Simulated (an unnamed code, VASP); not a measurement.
# Cross-check of Ta2C between VASP and the unnamed code

One calculation is typed for both programs; each brings its own data sets. How far apart do they land? The cell is taken from a series of runs on this material, whose earlier steps may have relaxed, scaled, displaced or heated it; both programs get it as it stands.

Program: the unnamed code. Level of theory: plane waves, with VASP 6.6.1 beside it; PBEsol. Results are calculated unless marked as measured.

## 1. Set-up

The cell holds 3 atoms: 1 C and 2 Ta. Its edges and angles: a = 3.058 Å, b = 3.058 Å, c = 28.600 Å, α = 90.0°, β = 90.0°, γ = 120.0°. Vacuum lies along c.

## 2. The unnamed code: zone-centre phonons, PBEsol

The unnamed code runs on its default PAW (the set named soft_2) files.

Second derivatives magnify differences that forces hide, and they need a tight electronic threshold.

Contents of input.yaml:

```yaml
crystal:
  lattice:
    - [3.0575880298, 0.0, 0.0]
    - [-1.5287940149, 2.6479489081, 0.0]
    - [0.0, 0.0, 28.6]
  atoms:
    - { symbol: C, position: [0.0, 0.0, 0.3496503497] }
    - { symbol: Ta, position: [0.3333333333, 0.6666666667, 0.391754604] }
    - { symbol: Ta, position: [0.6666666667, 0.3333333333, 0.3075460953] }
  periodic: [true, true, false]
kpoints:
  mp_grid: { grid: [18, 18, 1] }
hamiltonian:
  xc: pbesol
scf:
  occupations: { method: methfessel_paxton, width: 0.15 }
output:
  eigenvalues: true
phonons:
  method: dfpt
  qmesh: [6, 6, 1]
  temperatures: { t_max: 1000, t_step: 50 }
  qpath:
    path:
      - [0.0, 0.0, 0.0]
      - [0.5, 0.0, 0.0]
      - [0.33333333, 0.33333333, 0.0]
      - [0.0, 0.0, 0.0]
    npoints: 10
```

The run is started by

```console
dft run input.yaml --threads 8 --pin off --max-ram 14336MiB --backend cpu --events-out ev --progress --plain --runs-dir out
```

Numbers of over 12 decimals in the logs are rounded to 6 here.

Output:

```text
Warning: crystal.symmetry: narrowed to the stabiliser of the run's FFT grids — unitary ops 12 → 6. A phonons.method: dfpt run fills in the rows of the dynamical matrix that it does not solve by its symmetry operations, which is exact only for operations that map its FFT grids onto themselves: filled in by any other, the frequencies could depend on the order in which like atoms are typed, or, by more than the grids' own error, on where the crystal sits among the grids' points. Excluded: 6 operations. The run can therefore solve more perturbations, solve them on more k-points, or both, and cost more. [rest of the remark cut]
Engine: dft, aarch64-unknown-linux-gnu
Pseudopotentials: kind: paw
Pseudopotential: C, paw, valence charge 4, recommended cutoff 420 eV (normal), C.paw
Pseudopotential: Ta, paw, valence charge 13, recommended cutoff 420 eV (normal), Ta.paw
Functional definition: PBEsol
  exchange = pbesol_x
  correlation = pbesol_c
Crystal: 3 atoms, lattice volume = 231.555 Å³
Basis set: ecut = 420 eV, 4499 PW (Γ), exchange–correlation on 48×48×384 points (8 copies of the dense FFT grid, shifted against one another)
Bands: 19, of which v1, the nominal top of the filled ones, is band 15 counted from 1 (14 counted from 0)
Symmetry: 12 space group operations
k-points: 37 of 324 (irreducible under 6 space group operations, time reversal used)
Non-local potential: C, projectors of the file, l = 0: 2, l = 1: 2, l = 2: 1
Non-local potential: Ta, projectors of the file, l = 0: 3, l = 1: 2, l = 2: 2, l = 3: 1
PAW form: soft (Blöchl's): semilocal exchange-correlation on the pseudo side does not see the compensation charge
PAW frozen core: C, regenerated for the run's functional, and the local potential with it (the file was generated under x = pbe(κ = 0.804, μ = 0.219515), c = pbe(β = 0.066725))
PAW frozen core: Ta, regenerated for the run's functional, and the local potential with it (the file was generated under x = pbe(κ = 0.804, μ = 0.219515), c = pbe(β = 0.066725))
PAW one-centre angular grid: C, 110 points (default); XC on 64 Gauss nodes
PAW one-centre angular grid: Ta, 590 points (default); XC on 64 Gauss nodes
Initial density: superposition of atomic densities (neutral atoms: chi_scale 0, normalization atom), corrected by the library's trained network
Initial wavefunctions: pseudopotential atomic-orbital guess
Functional: x = pbesol(κ = 0.804, μ = 0.123457), c = pbesol(β = 0.046)
SCF iter   1: F=—  HF=-19858.623614 eV  |F-HF|=—  |Δ(HF+E_count)|=         —  Δρ=4.85e-3  dr2=4.76e-2  ethr=1.77e-3  ⟨swp⟩=11.1  Hψ=5633  notcnv=0
preconditioner: auto → LDOS  [metal: Δε(μ)=0.007 eV  Ē_g=6.504 eV  σ=0.150 eV  W_gap=0.04  n_scr=16 (ndim 8)  ℏωp=9.1 eV  f_vac=0.743  D(μ)=2.21/eV (n_scr^D=10)  β→1.0]
SCF iter   2: F=—  HF=-19858.613913 eV  |F-HF|=—  |Δ(HF+E_count)|=   9.70e-3  S|Δr|=    0.00e0  Δρ=1.42e-3  dr2=3.35e-3  ethr=1.59e-4  ⟨swp⟩=3.7  Hψ=1763  notcnv=0
SCF iter   3: F=—  HF=-19858.614258 eV  |F-HF|=—  |Δ(HF+E_count)|=   3.45e-4  S|Δr|=    0.00e0  Δρ=5.45e-4  dr2=8.74e-4  ethr=1.12e-5  ⟨swp⟩=4.2  Hψ=1777  notcnv=0
SCF iter   4: F=—  HF=-19858.614160 eV  |F-HF|=—  |Δ(HF+E_count)|=   9.79e-5  S|Δr|=    0.00e0  Δρ=2.62e-4  dr2=2.34e-4  ethr=2.91e-6  ⟨swp⟩=3.3  Hψ=1319  notcnv=0
SCF iter   5: F=—  HF=-19858.614118 eV  |F-HF|=—  |Δ(HF+E_count)|=   4.20e-5  S|Δr|=    0.00e0  Δρ=8.42e-5  dr2=1.67e-5  ethr=7.79e-7  ⟨swp⟩=3.5  Hψ=1367  notcnv=0
SCF iter   6: F=—  HF=-19858.614121 eV  |F-HF|=—  |Δ(HF+E_count)|=   3.34e-6  S|Δr|=    0.00e0  Δρ=1.78e-5  dr2=1.63e-6  ethr=5.55e-8  ⟨swp⟩=3.6  Hψ=1673  notcnv=0
SCF iter   7: F=—  HF=-19858.614236 eV  |F-HF|=—  |Δ(HF+E_count)|=   1.15e-4  S|Δr|=    0.00e0  Δρ=4.87e-6  dr2=6.91e-8  ethr=5.42e-9  ⟨swp⟩=3.4  Hψ=1358  notcnv=0
SCF iter   8: F=—  HF=-19858.614236 eV  |F-HF|=—  |Δ(HF+E_count)|=   1.77e-7  S|Δr|=    0.00e0  Δρ=1.30e-6  dr2=5.81e-9  ethr=2.30e-10  ⟨swp⟩=4.3  Hψ=1751  notcnv=0
SCF iter   9: F=—  HF=-19858.614236 eV  |F-HF|=—  |Δ(HF+E_count)|=  5.53e-10  S|Δr|=    0.00e0  Δρ=3.06e-7  dr2=3.04e-10  ethr=1.94e-11  ⟨swp⟩=3.6  Hψ=1649  notcnv=0
SCF iter  10: F=—  HF=-19858.614236 eV  |F-HF|=—  |Δ(HF+E_count)|=   3.26e-9  S|Δr|=    0.00e0  Δρ=7.89e-8  dr2=2.24e-11  ethr=1.01e-12  ⟨swp⟩=3.4  Hψ=1489  notcnv=0
SCF iter  11: F=-19858.614236 eV  HF=-19858.614236 eV  |F-HF|=2.55e-11  |Δ(HF+E_count)|=  8.84e-10  S|Δr|=    0.00e0  Δρ=1.84e-8  dr2=1.10e-12  ethr=1.00e-12  ⟨swp⟩=16.5  Hψ=6212  notcnv=0
SCF 1 converged in 11 iterations: F = -19858.614236 eV  dr2 = 1.10e-12
  greatest PAW one-centre occupation: 1.000 electrons in one spin orbital (limit 2), on the Ta atom at site 2 (counted from 0), in its partial waves of l = 0
phonons: the bands overlap, so this run is a metal and interpolates without the dipole-dipole term. If the crystal is really an insulator or semiconductor, its LO-TO splitting is missing
NSCF: frozen V_eff on 37 k-points
WARN: eigensolver did not converge (k=6): 1 band(s) unlocked after 2 eigensolves, warm-restarted (20 sweeps on the last) at ethr=1.21e-12 eV (storage-precision floor; scheduled 1.00e-12 eV) (lowest unlocked band 18, counted from 0; max residual 4.62e-6 eV among the unlocked bands, 4.62e-6 eV over every band; other slots of this pass that fall short are told together in one closing line; warning suppressed until the next SCF loop or pass starts)
WARN: eigensolver did not converge in 7 slots of this pass, the one above among them; of largest residual over every band (k=33): 1 band(s) unlocked (lowest unlocked band 18, counted from 0; max residual 3.60e-4 eV among the unlocked bands, 3.60e-4 eV over every band); of lowest unlocked band (k=6): band 18
NSCF: frozen V_eff on 91 k-points
DFPT response loops at q = (0, 0, 0) (fractional): preconditioner auto → none (partly filled bands, converged f_vac=0.742); β = 0.50; Broyden in place of MSR1
NSCF: frozen V_eff on 342 k-points
DFPT response loops at q = (0, 0.166667, 0) (fractional): mixed as the last ones told, above
NSCF: frozen V_eff on 342 k-points
DFPT response loops at q = (0, 0.333333, 0) (fractional): mixed as the last ones told, above
NSCF: frozen V_eff on 182 k-points
DFPT response loops at q = (0, -0.5, 0) (fractional): mixed as the last ones told, above
NSCF: frozen V_eff on 648 k-points
DFPT response loops at q = (0.166667, 0.166667, 0) (fractional): mixed as the last ones told, above
NSCF: frozen V_eff on 648 k-points
DFPT response loops at q = (0.166667, 0.333333, 0) (fractional): mixed as the last ones told, above
NSCF: frozen V_eff on 342 k-points
DFPT response loops at q = (0.333333, 0.333333, 0) (fractional): mixed as the last ones told, above
SCF converged after 11 iterations
Stability not checked: this state was not tested for a lower state beside it, because cold or Methfessel-Paxton smearing, or corrected tetrahedra, fill the levels in a way that the test cannot read (fill_not_monotonic; see scf.lower_state_search)
Free energy (F): -19858.614236 eV
Harris-Foulkes:  -19858.614236 eV  (|F-HF|=2.55e-11)
Internal energy: -19858.614553 eV  (E = F + TS)
E sigma→0 (E₀):  -19858.614315 eV
Entropy (-TS):   0.000317 eV (0.106 meV/atom)
Fermi energy:    -4.869303 eV
--- Per-component energies (eV) ---
  E_band       = -896.495481
  E_kinetic    = 821.692485
  E_local      = -58989.650414  (includes V_loc(G=0)·N_el)
  E_nonlocal   = 61.494157
  E_hartree    = 28956.713856
  E_xc         = -481.080776
  E_vxc        = -466.085590  (∫ρ·V_xc dr)
  E_paw        = -16640.503956  (= ΣΔE_a)
  E_vpaw       = -237.373987  (= ΣTr[D̂ρ^β])
  E_aug_tail   = 0.000276  (compensation charges beyond the density's cutoff)
  E_ewald      = 26412.271426
  E_core_change = 0.448393  (= ΣΔE_core)
  E_smearing   = 0.000317  (= −TS)
  E_closure    = 0.000000  (closes the sum)
  Σ components = -19858.614236   (vs F -19858.614236, Δ=0.00e0)
--- Band table (eV; the first three rows and the last of 37) ---
  k-point 0: bands = [... 11 lower, -9.1296, -6.6099, -5.6820, -5.4626, -4.9409, -4.9409, -2.9984, -2.9984]
  k-point 1: bands = [... 11 lower, -9.1123, -6.5569, -5.7651, -5.3757, -5.0493, -4.8621, -3.1855, -3.0589]
  k-point 2: bands = [... 11 lower, -9.0697, -6.4656, -5.9766, -5.3838, -5.1133, -4.6346, -3.4165, -3.1310]
  k-point 36: bands = [... 11 lower, -9.1422, -5.8578, -5.7258, -5.7258, -4.3212, -2.3202, -2.3202, -1.2626]
--- Phonons (Γ-DFPT): 6 representative perturbations + reference (Σ response iterations 31) ---
  ASR residual: 2.836e-5 → 0.000e0 eV/Å²; symmetrization residual: 7.689e-6 eV/Å²
  The last average, over the group as it would stand without the narrowing to the FFT grids, took up to 1.702e-6 eV/Å² of the zone centre's force constants
  ASR residual per site (eV/Å²): 2.84e-5 1.55e-5 1.29e-5
  Γ frequencies (cm⁻¹): 0.00 0.00 0.00 124.57 124.57 203.82 619.47 681.51 681.51
--- Phonons (arbitrary-q DFPT): 7 irreducible q on the 6×6×1 mesh ---
  q = [0.0000, 0.0000, 0.0000] (star 1, of the zone-centre solve; hermiticity 7.74e-7, symmetrization 2.41e-14, taken by the last average 8.57e-8): -0.00 -0.00 -0.00 124.57 124.57 203.82 619.47 681.51 681.51
  q = [0.0000, 0.1667, 0.0000] (star 6, 9 solved perturbations on 171 of 324 k-point pairs; hermiticity 4.76e-7, symmetrization 5.56e-11, taken by the last average 8.12e-8): 34.95 59.61 106.57 126.71 133.91 197.74 632.34 682.14 699.03
  q = [0.0000, 0.3333, 0.0000] (star 6, 9 solved perturbations on 171 of 324 k-point pairs; hermiticity 3.03e-7, symmetrization 8.30e-11, taken by the last average 7.67e-8): 95.93 118.97 139.48 143.47 164.87 195.28 625.57 682.82 716.59
  q = [0.0000, -0.5000, 0.0000] (star 3, 9 solved perturbations on 91 of 324 k-point pairs; hermiticity 2.66e-7, symmetrization 5.00e-11, taken by the last average 7.56e-8): 115.56 145.12 147.41 149.11 173.83 197.29 614.34 704.96 720.43
  q = [0.1667, 0.1667, 0.0000] (star 6, 6 solved perturbations in 1485 linear systems a pass and spin channel, the states on 324 of 324 k-point pairs; hermiticity 5.44e-7, symmetrization 7.31e-11, taken by the last average 8.86e-8): 75.74 109.05 129.88 150.39 150.76 194.74 634.65 691.09 704.26
  q = [0.1667, 0.3333, 0.0000] (star 12, 9 solved perturbations on 324 of 324 k-point pairs: no pair is spared here; hermiticity 1.35e-7, symmetrization 0.00e0, taken by the last average 7.75e-8): 113.43 137.27 142.26 158.65 171.92 195.27 633.78 702.35 717.48
  q = [0.3333, 0.3333, 0.0000] (star 2, 6 solved perturbations in 705 linear systems a pass and spin channel, the states on 171 of 324 k-point pairs; hermiticity 1.82e-7, symmetrization 2.77e-8, taken by the last average 7.91e-8): 109.91 139.21 139.21 170.31 170.31 186.77 653.94 702.90 702.90
  sum rule: each row above includes the acoustic sum rule's correction from the zone centre's row sums; it moved no ω² by more than (0.80 cm⁻¹)²
  mesh force constants: q→R imaginary residual 2.16e-18; ASR residual 2.836e-5 → 0.000e0 eV/Å²; symmetrization residual 7.105e-15 eV/Å²
  interpolated dispersion: 31 rows × 9 modes
  density of states and harmonic sums: on the 24×24×1 q-mesh, interpolated from the force constants of a 6×6×1 supercell (no non-analytic term)
  largest difference from the sums on the solved wave vectors: F 2.74e-2 eV, S 3.41e-5 and C_V 6.73e-6 eV/K
  zero-point energy: 0.178019 eV/cell   skipped modes (ω ≤ 0): 3   left out of the sums: 5.79e-4 of the cell's modes: C_V's classical limit lies that fraction below 3 k_B per atom; for a crystal, a wire or a layer, F and S can be off by more, and a phonons.interpolated_qmesh denser along its periods is the remedy for the sampling
```

Wall time 9.8 min (8 threads of Arm Neoverse V2, shared host).

Reading the cycles: dr2 is the Hartree energy of the density residual (eV), the measure of convergence; HF is the Harris–Foulkes estimate of the energy, which meets the free energy F at convergence.

[end of part 1 of 2]

[Lines on the potential files, build, host, timing and source positions are cut from VASP's logs without a mark.]

[Logs are printed without paths, hosts, clocks, repeated set-up lines and the standing remarks that a program may print on its own settings, such as how far it seeks lower states.]

[Hosts, paths, dates, database ids (printed as entryN), source tags and the programs' standing remarks are cut or masked in the printed files.]

[VASP runs that did not converge can be left out without a line of their own.]
